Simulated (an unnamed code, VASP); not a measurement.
## TiTe2: VASP beside the unnamed code

One calculation is typed for both programs; each brings its own data sets. How far apart do they land? Of the first pair: The structure shown is the start of the unnamed-code relaxation below; VASP solves that cell, so the two are compared at the walk's first step.

Main program and level: unnamed code; plane waves, with VASP 6.6.1 beside it; PBE.

**1. Set-up**

The cell holds 3 atoms: 1 Ti and 2 Te. Cell: a = 3.754 Å, b = 3.867 Å, c = 30.424 Å, α = 90.0°, β = 90.0°, γ = 119.0°. Vacuum lies along c.

As a file:

```cif
data_structure
_symmetry_space_group_name_H-M 'P 1'
_symmetry_Int_Tables_number 1
_cell_length_a 3.7540
_cell_length_b 3.8672
_cell_length_c 30.4240
_cell_angle_alpha 90.000
_cell_angle_beta 90.000
_cell_angle_gamma 119.037
_cell_volume 386.16
loop_
_atom_site_label
_atom_site_type_symbol
_atom_site_fract_x
_atom_site_fract_y
_atom_site_fract_z
_atom_site_occupancy
Ti1 Ti 0.00000 0.00000 0.32869 1
Te2 Te 0.33110 0.66221 0.38513 1
Te3 Te 0.66890 0.33779 0.27224 1
```

**2. The unnamed code: relaxation, PBE**

The unnamed code runs on its PAW soft_1 files.

The two programs are compared at the cell with which this relaxation starts, whose forces are those of its first step.

Contents of input.yaml:

```yaml
crystal:
  lattice:
    - [3.7539879042, 0.0, 0.0]
    - [-1.8769939521, 3.3810908462, 0.0]
    - [0.0, 0.0, 30.424]
  atoms:
    - { symbol: Ti, position: [0.0, 0.0, 0.328687878] }
    - { symbol: Te, position: [0.3311037806, 0.6622075612, 0.3851322293] }
    - { symbol: Te, position: [0.6688962194, 0.3377924388, 0.2722435267] }
  periodic: [true, true, false]
kpoints:
  mp_grid: { grid: [12, 12, 1] }
hamiltonian:
  xc: pbe
  pseudopotentials: { kind: paw, paw: { folder: soft_1 } }
scf:
  occupations: { method: methfessel_paxton, width: 0.2 }
output:
  forces: true
  stress: true
  eigenvalues: true
relax:
  adjacent_minimum: "off"
  f_tol: 0.001
  max_steps: 60
```

Command:

```sh
$ dft run input.yaml --threads 8 --pin off --max-ram 16384MiB --backend cpu --events-out ev --progress --plain --runs-dir out
```

Numbers of over 12 decimals in the logs are rounded to 6 here.

Output:

```text
Warning: output.stress: scf.convergence.dr2_threshold = 1e-9 eV (the default of a walk held to its f_tol) is looser than the 3e-10 eV advised for a printed stress (1e-10 eV for each atom of the cell: 3). What an SCF threshold leaves in a stress goes as its square root, and in the free energy as the threshold itself, and one threshold admits the most on a small cell: [figures from the program's tests cut] Every solve  [...]
Engine: dft, x86_64-unknown-linux-gnu
Pseudopotentials: kind: paw
Pseudopotential: Ti, paw, valence charge 12, recommended cutoff 420 eV (normal), soft_1/Ti.paw
Pseudopotential: Te, paw, valence charge 16, recommended cutoff 420 eV (normal), soft_1/Te.paw
Functional definition: PBE
  parameter kappa = 0.804
  parameter beta = 0.066725
  exchange = pbe_x(kappa = kappa, mu = beta*pi^2/3)
  correlation = pbe_c(beta = beta)
Crystal: 3 atoms, lattice volume = 386.159 Å³
Basis set: ecut = 420 eV, 7585 PW (Γ), exchange–correlation on 54×54×432 points (8 copies of the dense FFT grid, shifted against one another)
Bands: 27, of which v1, the nominal top of the filled ones, is band 22 counted from 1 (21 counted from 0)
Symmetry: 4 space group operations
Space group: C2/m (ITA 12), of the structure as read, at distance tolerance 7.3e-5 Å
k-points: 43 of 144
Non-local potential: Ti, projectors of the file, l = 0: 3, l = 1: 2, l = 2: 3, l = 3: 1
Non-local potential: Te, projectors of the file, l = 0: 2, l = 1: 2, l = 2: 2, l = 3: 1
PAW form: soft (Blöchl's): semilocal exchange-correlation on the pseudo side does not see the compensation charge
PAW one-centre angular grid: Ti, 590 points (default); XC on 64 Gauss nodes
PAW one-centre angular grid: Te, 590 points (default); XC on 64 Gauss nodes
Initial density: superposition of atomic densities (neutral atoms: chi_scale 0, normalization atom)
Initial wavefunctions: pseudopotential atomic-orbital guess
Functional: x = pbe(κ = 0.804, μ = 0.219515), c = pbe(β = 0.066725)
iter 1 solved again at ethr=2.73e-3 eV; its pass at ethr=3.10e-3 eV (dr2=1.20e0 eV) is discarded
SCF iter   1: F=—  HF=-16462.092429 eV  |F-HF|=—  |Δ(HF+E_count)|=         —  Δρ=1.40e-2  dr2=1.20e0  ethr=2.73e-3  ⟨swp⟩=1.4  Hψ=8946  notcnv=0
preconditioner: auto → LDOS  [metal: Δε(μ)=0.023 eV  Ē_g=6.136 eV  σ=0.200 eV  W_gap=0.10  n_scr=24 (ndim 8)  ℏωp=7.6 eV  f_vac=0.745  D(μ)=1.14/eV (n_scr^D=6)  β→1.0]
SCF iter   2: F=—  HF=-16462.307353 eV  |F-HF|=—  |Δ(HF+E_count)|=   2.15e-1  S|Δr|=    0.00e0  Δρ=1.03e-2  dr2=2.47e0  ethr=2.73e-3  ⟨swp⟩=4.7  Hψ=3059  notcnv=0
SCF iter   3: F=—  HF=-16461.833377 eV  |F-HF|=—  |Δ(HF+E_count)|=   4.74e-1  S|Δr|=    0.00e0  Δρ=3.40e-3  dr2=1.11e-1  ethr=2.73e-3  ⟨swp⟩=4.0  Hψ=2975  notcnv=0
SCF iter   4: F=—  HF=-16461.826612 eV  |F-HF|=—  |Δ(HF+E_count)|=   6.76e-3  S|Δr|=    0.00e0  Δρ=1.83e-3  dr2=2.08e-2  ethr=2.52e-4  ⟨swp⟩=2.6  Hψ=1693  notcnv=0
SCF iter   5: F=—  HF=-16461.823996 eV  |F-HF|=—  |Δ(HF+E_count)|=   2.62e-3  S|Δr|=    0.00e0  Δρ=4.08e-4  dr2=7.92e-4  ethr=4.73e-5  ⟨swp⟩=2.1  Hψ=1482  notcnv=0
SCF iter   6: F=—  HF=-16461.823924 eV  |F-HF|=—  |Δ(HF+E_count)|=   7.21e-5  S|Δr|=    0.00e0  Δρ=8.01e-5  dr2=3.36e-5  ethr=1.80e-6  ⟨swp⟩=3.5  Hψ=2544  notcnv=0
SCF iter   7: F=—  HF=-16461.824000 eV  |F-HF|=—  |Δ(HF+E_count)|=   7.60e-5  S|Δr|=    0.00e0  Δρ=1.94e-5  dr2=2.12e-6  ethr=7.63e-8  ⟨swp⟩=2.5  Hψ=2180  notcnv=0
SCF iter   8: F=—  HF=-16461.824001 eV  |F-HF|=—  |Δ(HF+E_count)|=   1.08e-6  S|Δr|=    0.00e0  Δρ=4.37e-6  dr2=1.91e-7  ethr=4.82e-9  ⟨swp⟩=3.3  Hψ=2063  notcnv=0
SCF iter   9: F=-16461.824001 eV  HF=-16461.824001 eV  |F-HF|=9.87e-9  |Δ(HF+E_count)|=   1.20e-7  S|Δr|=    0.00e0  Δρ=5.88e-7  dr2=4.20e-9  ethr=2.27e-10  ⟨swp⟩=11.6  Hψ=6201  notcnv=0
SCF 1 converged in 9 iterations: F = -16461.824001 eV  dr2 = 4.20e-9
  greatest PAW one-centre occupation: 0.999 electrons in one spin orbital (limit 2), on the Ti atom at site 0 (counted from 0), in its partial waves of l = 0
relax step   1: F+E_penalty+E_count = -16461.82400121 eV  Δ(F+E_penalty+E_count) = +0.000e0 eV  max|allowed force component| = 6.436e-2 eV/Å  Δτ_max = 0.0000 Å  (9 SCF iters, dr2 threshold 1.00e-7 eV, accepted)
[...]
relax step   2: F+E_penalty+E_count = -16461.82348085 eV  Δ(F+E_penalty+E_count) = +5.204e-4 eV  max|allowed force component| = 9.449e-2 eV/Å  Δτ_max = 0.0210 Å  (6 SCF iters, dr2 threshold 2.59e-7 eV, rejected (line search))
[...]
relax step   3: F+E_penalty+E_count = -16461.82459599 eV  Δ(F+E_penalty+E_count) = -5.948e-4 eV  max|allowed force component| = 2.791e-3 eV/Å  Δτ_max = 0.0090 Å  (6 SCF iters, dr2 threshold 1.00e-7 eV, accepted)
[...]
relax step   4: F+E_penalty+E_count = -16461.82459796 eV  Δ(F+E_penalty+E_count) = -1.965e-6 eV  max|allowed force component| = 1.115e-4 eV/Å  Δτ_max = 0.0007 Å  (5 SCF iters, accepted)
SCF converged after 5 iterations
Stability not checked: this state was not tested for a lower state beside it, because cold or Methfessel-Paxton smearing, or corrected tetrahedra, fill the levels in a way that the test cannot read (fill_not_monotonic; see scf.lower_state_search)
Free energy (F): -16461.824598 eV
Harris-Foulkes:  -16461.824598 eV  (|F-HF|=2.70e-9)
Internal energy: -16461.827072 eV  (E = F + TS)
E sigma→0 (E₀):  -16461.825216 eV
Entropy (-TS):   0.002474 eV (0.825 meV/atom)
Fermi energy:    -4.907842 eV
--- Per-component energies (eV) ---
  E_band       = -1330.781736
  E_kinetic    = 622.168043
  E_local      = -84650.364377  (includes V_loc(G=0)·N_el)
  E_nonlocal   = 193.086334
  E_hartree    = 41909.631015
  E_xc         = -359.741473
  E_vxc        = -347.516271  (∫ρ·V_xc dr)
  E_paw        = -10385.634794  (= ΣΔE_a)
  E_vpaw       = -967.414825  (= ΣTr[D̂ρ^β])
  E_aug_tail   = 0.000105  (compensation charges beyond the density's cutoff)
  E_ewald      = 36209.028075
  E_smearing   = 0.002474  (= −TS)
  E_closure    = 0.000000  (closes the sum)
  Σ components = -16461.824598   (vs F -16461.824598, Δ=0.00e0)
--- Forces (eV/Å), atoms counted from 1 ---
  atom   1  Ti     0.00000000     0.00000000     0.00000000
  atom   2  Te     0.00000000     0.00011152    -0.00005013
  atom   3  Te     0.00000000    -0.00011152     0.00005013
  max |Σ_I F_I| component: 0.00e0 eV/Å
--- 2D stress c σ (N/m, compression-positive) ---
       -0.390132       0.000000       0.000000
        0.000000      -1.669183       0.000000
        0.000000       0.000000       0.000000
  P = ½ c Tr σ = -1.0297 N/m
--- Band table (eV; the first three rows and the last of 43) ---
  k-point 0: bands = [... 18 lower, -6.4080, -6.1355, -4.6270, -4.4949, -4.3528, -4.1384, -3.8201, -1.7550, ... 1 higher]
  k-point 1: bands = [... 18 lower, -6.3938, -5.9217, -5.1623, -4.6948, -4.5052, -3.8925, -3.6800, -2.1815, ... 1 higher]
  k-point 2: bands = [... 18 lower, -6.3653, -6.2408, -5.7367, -5.0253, -4.6166, -3.7247, -3.5361, -2.7364, ... 1 higher]
  k-point 42: bands = [... 18 lower, -7.4884, -7.0990, -7.0599, -6.4721, -4.1549, -3.8700, -3.5934, -2.9999, ... 1 higher]
--- Relaxed structure (4 steps of the walk, 3 accepted, 0 SCFs on fresh bases) ---
  F+E_penalty+E_count = -16461.82459796 eV   max|allowed force component| = 1.115e-4 eV/Å
  cell:  # Å, volume = 386.1589 Å³
    - [3.7539879042, 0.0, 0.0]
    - [-1.8769939521, 3.3810908462, 0.0]
    - [0.0, 0.0, 30.424]
  atoms:
    - { symbol: Ti, position: [0.0, 0.0, 0.328688] }
    - { symbol: Te, position: [0.330447, 0.660893, 0.384862] }
    - { symbol: Te, position: [0.669553, 0.339107, 0.272513] }
```

The job ended after 5.5 s (8 threads of AMD EPYC 9B45 (Zen 5), shared host; peak memory 1.2 GiB).

**3. VASP: single point, PBE, start cell, pair 1**

The same cell, functional, mesh and smearing now go to VASP, with its own data sets.

Lines of VASP's logs that name or quote its potential files are left out.

Contents of INCAR:

```
SYSTEM = TiTe2
PREC = Accurate
ENCUT = 400
EDIFF = 1E-06
NELM = 120
ISMEAR = 1
SIGMA = 0.2
LREAL = .FALSE.
ALGO = Normal
GGA = PE
NBANDS = 18
LASPH = .TRUE.
LORBIT = 11
LWAVE = .FALSE.
LCHARG = .FALSE.
ISIF = 2
LDIPOL = .TRUE.
IDIPOL = 3
DIPOL = 0.5 0.5 0.329
LVHAR = .TRUE.
GGA_COMPAT = .FALSE.
NELMDL = -8
KPAR = 2
```

Contents of POSCAR:

```
TiTe2
1.0
    3.7539879042      0.0000000000      0.0000000000
   -1.8769939521      3.3810908462      0.0000000000
    0.0000000000      0.0000000000     30.4240000000
Ti Te
1 2
Direct
    0.0000000000      0.0000000000      0.3286878780
    0.3311037806      0.6622075611      0.3851322312
    0.6688962194      0.3377924389      0.2722435249
```

Contents of KPOINTS:

```
Automatic mesh
0
Gamma
12 12 1
0 0 0
```

The projector-augmented-wave data sets are Ti_sv and Te (PBE family, release 64).

Command:

```sh
$ mpirun -np 2 vasp_std
```

Output:

```text
[banner, memory and clock lines left out]
running    2 mpi-ranks, on    1 nodes
 distrk:  each k-point on    1 cores,    2 groups
 distr:  one band on    1 cores,    1 groups

 POSCAR found type information on POSCAR TiTe
 POSCAR found :  2 types and       3 ions
 LDA part: xc-table for (Slater+PW92), standard interpolation
 POSCAR, INCAR and KPOINTS ok, starting setup
 FFT: planning ... GRIDC
 FFT: planning ... GRID_SOFT
 FFT: planning ... GRID
 WAVECAR not read
 entering main loop
       N       E                     dE             d eps       ncg     rms          rms(c)
DAV:   1     0.135436155253E+03    0.13544E+03   -0.91549E+03  1900   0.793E+02
DAV:   2    -0.401753705508E+00   -0.13584E+03   -0.13350E+03  2048   0.211E+02
DAV:   3    -0.177169089387E+02   -0.17315E+02   -0.17257E+02  2886   0.665E+01
DAV:   4    -0.186449628904E+02   -0.92805E+00   -0.92383E+00  2134   0.151E+01
DAV:   5    -0.187304359688E+02   -0.85473E-01   -0.85443E-01  2438   0.365E+00
DAV:   6    -0.187310446931E+02   -0.60872E-03   -0.60865E-03  2192   0.413E-01
DAV:   7    -0.187310643590E+02   -0.19666E-04   -0.19665E-04  2486   0.638E-02
DAV:   8    -0.187310645077E+02   -0.14873E-06   -0.14895E-06  2126   0.636E-03    0.118E+01
DAV:   9    -0.189318949326E+02   -0.20083E+00   -0.43801E+01  1788   0.405E+01    0.175E+01
DAV:  10    -0.167121524252E+02    0.22197E+01   -0.51558E+01  1946   0.396E+01    0.673E+00
DAV:  11    -0.162873203450E+02    0.42483E+00   -0.14646E+00  1716   0.806E+00    0.308E+00
DAV:  12    -0.161840487008E+02    0.10327E+00   -0.14534E+00  2156   0.767E+00    0.184E+00
DAV:  13    -0.161775575373E+02    0.64912E-02   -0.56907E-01  1858   0.541E+00    0.121E+00
DAV:  14    -0.161574994721E+02    0.20058E-01   -0.14601E-01  1752   0.274E+00    0.313E-01
[...]
DAV:  21    -0.161572299430E+02   -0.62305E-04   -0.35923E-06  1518   0.598E-03    0.147E-02
DAV:  22    -0.161572795801E+02   -0.49637E-04   -0.40451E-06  1748   0.118E-02    0.291E-03
DAV:  23    -0.161573076239E+02   -0.28044E-04   -0.12477E-06  1554   0.498E-03    0.314E-03
DAV:  24    -0.161573128915E+02   -0.52676E-05   -0.29549E-07  1404   0.197E-03    0.389E-03
DAV:  25    -0.161573194519E+02   -0.65605E-05   -0.14599E-07  1228   0.143E-03    0.947E-04
DAV:  26    -0.161573213133E+02   -0.18614E-05   -0.62876E-08  1144   0.130E-03    0.617E-04
DAV:  27    -0.161573236211E+02   -0.23078E-05   -0.53637E-08  1130   0.945E-04    0.881E-04
DAV:  28    -0.161573236978E+02   -0.76767E-07   -0.57904E-09  1000   0.440E-04
   1 F= -.16157324E+02 E0= -.16158190E+02  d E =0.260014E-02
```

From OUTCAR (step 3):

```text
ion  position               nearest neighbor table
   1  0.000  0.000  0.329-   3 2.79   3 2.79   2 2.79   2 2.79   3 2.82   2 2.82
   2  0.331  0.662  0.385-   1 2.79   1 2.79   1 2.82
   3  0.669  0.338  0.272-   1 2.79   1 2.79   1 2.82

  LATTYP: Found a base centered orthorhombic cell.
 ALAT       =     3.7539879042
 B/A-ratio  =     1.8013328399
 C/A-ratio  =     8.1044480633

 Subroutine GETGRP returns: Found  4 space group operations
 (whereof  2 operations were pure point group operations)

The static configuration has the point symmetry C_1h.
 The point group associated with its full space group is C_2h.

 Found     43 irreducible k-points:

   k-points           NKPTS =     43   k-points in BZ     NKDIM =     43   number of bands    NBANDS=     18

   dimension x,y,z NGX =    24 NGY =   28 NGZ =  200
   dimension x,y,z NGXF=    48 NGYF=   56 NGZF=  400

   ENCUT  =  400.0 eV  29.40 Ry    5.42 a.u.   6.12  6.31 49.61*2*pi/ulx,y,z

   NELECT =      24.0000    total number of electrons

 k-points in reciprocal lattice and weights: Automatic mesh
   0.00000000  0.00000000  0.00000000       0.007
   0.08333333  0.00000000  0.00000000       0.028
   0.16666667  0.00000000  0.00000000       0.028
   0.25000000  0.00000000  0.00000000       0.028
   0.33333333 -0.00000000  0.00000000       0.028
   0.41666667  0.00000000  0.00000000       0.028
   0.50000000  0.00000000  0.00000000       0.014
   0.00000000  0.08333333  0.00000000       0.014
   0.08333333  0.08333333  0.00000000       0.028
[...]
0.16666667  0.41666667  0.00000000       0.014
   0.00000000  0.50000000  0.00000000       0.007

 dipolmoment           0.000000      0.000000      0.000004 electrons x Angstroem

 average (electrostatic) potential at core
       1 -84.2078       2 -96.4847       3 -96.4847

 E-fermi :  -2.4835

 k-point     1 :       0.0000    0.0000    0.0000
  band No.  band energies     occupation
    ...
      6     -13.4845      2.00000
      7      -6.5325      2.00000
      8      -4.1805      2.00000
      9      -3.9635      2.00000
     10      -3.7250      2.00000
     11      -2.1992     -0.06191
     12      -2.0718     -0.01317
     13      -1.9372     -0.00077
     14      -1.7020     -0.00000
     15      -1.3909     -0.00000
    ...

 k-point     2 :       0.0833    0.0000    0.0000
  band No.  band energies     occupation
    ...
      8      -4.4008      2.00000
      9      -4.1061      2.00000
     10      -3.4476      2.00000
     11      -2.5600      1.59775
     12      -2.4373      0.62021
     13      -2.0182     -0.00485
     14      -1.4742     -0.00000
     15      -1.3614     -0.00000
     16       0.3233     -0.00000
     17       0.5835     -0.00000
    ...

 k-point     3 :       0.1667    0.0000    0.0000
  band No.  band energies     occupation
    ...
      8      -4.9084      2.00000
      9      -4.1052      2.00000
     10      -3.6420      2.00000
     11      -3.2414      2.00000
     12      -2.8319      2.03355
     13      -2.1165     -0.02621
     14      -1.3255     -0.00000
     15      -1.2421     -0.00000
     16      -0.2379     -0.00000
     17       0.3985     -0.00000
    ...

  Total       -0.4654518     -1.5053109     -0.2606711      0.0000000     -0.0540828      0.0000000
  in kB       -1.9311647     -6.2455510     -1.0815273      0.0000000     -0.2243902      0.0000000
  external PRESSURE =      -3.0860810 kB  Pullay stress =       0.0000000 kB

  energy-cutoff  :      400.00
  volume of cell :      386.16
      direct lattice vectors                 reciprocal lattice vectors
     3.753987904  0.000000000  0.000000000     0.266383384  0.147881268  0.000000000
    -1.876993952  3.381090846  0.000000000     0.000000000  0.295762535  0.000000000
     0.000000000  0.000000000 30.424000000     0.000000000  0.000000000  0.032868788

 POSITION                                       TOTAL-FORCE (eV/Angst)
 -----------------------------------------------------------------------------------
      0.00000      0.00000     10.00000         0.000000      0.000000      0.000000
      0.00000      2.23898     11.71726        -0.000000     -0.016044     -0.053544
      1.87699      1.14211      8.28274        -0.000000      0.016044      0.053544
 -----------------------------------------------------------------------------------
    total drift:                                0.000000      0.000000      0.000032

  FREE ENERGIE OF THE ION-ELECTRON SYSTEM (eV)
  ---------------------------------------------------
  free  energy   TOTEN  =       -16.1573236978 eV

  energy  without entropy=      -16.1599238393  energy(sigma->0) =      -16.15819041

 vacuum level on the upper side and lower side of the slab         2.427         2.427

 total charge
# of ion       s       p       d       tot
------------------------------------------
    1        2.165   6.116   1.825  10.106
    2        1.382   1.997   0.030   3.409
    3        1.382   1.997   0.030   3.409
--------------------------------------------------
tot          4.928  10.111   1.886  16.925

[... 3 further parts left out ...]
```

This run has no spin polarisation, so a moment on Ti, if there is one, isn't seen.

**4. Comparison**

Known differences besides the potentials themselves: the unnamed code cuts the interaction across the vacuum, VASP repeats the sheet with a dipole correction (LDIPOL); the data sets hold 44 valence electrons in the unnamed code (on its PAW soft_1 files) and 24 in VASP; the cutoff is 420 eV in the unnamed code and 400 eV in VASP. Total energies have different zeros and are not compared.

Forces (eV/Å; atoms numbered as in POSCAR):

```csv
atom,"unnamed code x, y, z","VASP x, y, z"
Ti1,"0.000, 0.000, 0.000","0.000, 0.000, 0.000"
Te2,"0.000, -0.015, -0.064","0.000, -0.016, -0.054"
Te3,"0.000, 0.015, 0.064","0.000, 0.016, 0.054"
```

The forces differ by 5.1 meV/Å r.m.s., which is 19.4 % of the r.m.s. force of 0.026 eV/Å (both taken over all components). Where the cell holds vacuum, a pressure given here is an average over it and none of the material.

**5. The unnamed code: relaxation, PBE**

This run makes the geometry at which the two programs are then compared.

The structure compared here is the end of the unnamed-code relaxation.

This is the run of step 2 again, met here at its other cell.

**6. VASP: single point, PBE, relaxed atoms in a fixed cell, pair 2**

The same cell, functional, mesh and smearing now go to VASP, with its own data sets.

INCAR is that of step 3.

Contents of POSCAR:

```
TiTe2
1.0
    3.7539879042      0.0000000000      0.0000000000
   -1.8769939521      3.3810908462      0.0000000000
    0.0000000000      0.0000000000     30.4240000000
Ti Te
1 2
Direct
    0.0000000000      0.0000000000      0.3286878780
    0.3304466737      0.6608933474      0.3848623702
    0.6695533263      0.3391066526      0.2725133858
```

KPOINTS is that of step 3.

Command:

```sh
$ mpirun -np 2 vasp_std
```

Output:

```text
[... set-up lines as in an earlier step ...]
 entering main loop
       N       E                     dE             d eps       ncg     rms          rms(c)
DAV:   1     0.135621214125E+03    0.13562E+03   -0.91566E+03  1900   0.793E+02
DAV:   2    -0.377369548589E+00   -0.13600E+03   -0.13365E+03  2048   0.211E+02
DAV:   3    -0.177012410459E+02   -0.17324E+02   -0.17266E+02  2878   0.665E+01
DAV:   4    -0.186298268059E+02   -0.92859E+00   -0.92436E+00  2134   0.151E+01
[...]
DAV:  24    -0.161577482558E+02   -0.35677E-05   -0.13123E-07  1306   0.169E-03    0.379E-03
DAV:  25    -0.161577557127E+02   -0.74568E-05   -0.21088E-07  1260   0.180E-03    0.782E-04
DAV:  26    -0.161577562856E+02   -0.57293E-06   -0.10451E-08  1026   0.690E-04
   1 F= -.16157756E+02 E0= -.16158577E+02  d E =0.246362E-02
```

From OUTCAR (step 6):

```text
  Total       -0.3692181     -1.3835328     -0.0418853      0.0000000     -0.0020819      0.0000000
  in kB       -1.5318898     -5.7402924     -0.1737824      0.0000000     -0.0086380      0.0000000
  external PRESSURE =      -2.4819882 kB  Pullay stress =       0.0000000 kB

 POSITION                                       TOTAL-FORCE (eV/Angst)
 -----------------------------------------------------------------------------------
      0.00000      0.00000     10.00000         0.000000     -0.000000      0.000000
      0.00000      2.23454     11.70905        -0.000000     -0.000892      0.010802
      1.87699      1.14655      8.29095         0.000000      0.000892     -0.010802
 -----------------------------------------------------------------------------------
    total drift:                                0.000000      0.000000      0.000105

  FREE ENERGIE OF THE ION-ELECTRON SYSTEM (eV)
  ---------------------------------------------------
  free  energy   TOTEN  =       -16.1577562856 eV

  energy  without entropy=      -16.1602199086  energy(sigma->0) =      -16.15857749

[... 2 parts as in an earlier step ...]

[... 1 further part left out ...]
[key lines of the parts left out:]
E-fermi :  -2.4869
```

The run ends at a pressure of -0.25 GPa, with forces up to 0.011 eV/Å.

[end of part 1 of 2]

[Lines on the potential files, build, host, timing and source positions are cut from VASP's logs without a mark.]

[Logs are printed without paths, hosts, clocks, repeated set-up lines and the standing remarks that a program may print on its own settings, such as how far it seeks lower states.]

[Hosts, paths, dates, database ids (printed as entryN), source tags and the programs' standing remarks are cut or masked in the printed files.]

[VASP runs that did not converge can be left out without a line of their own.]
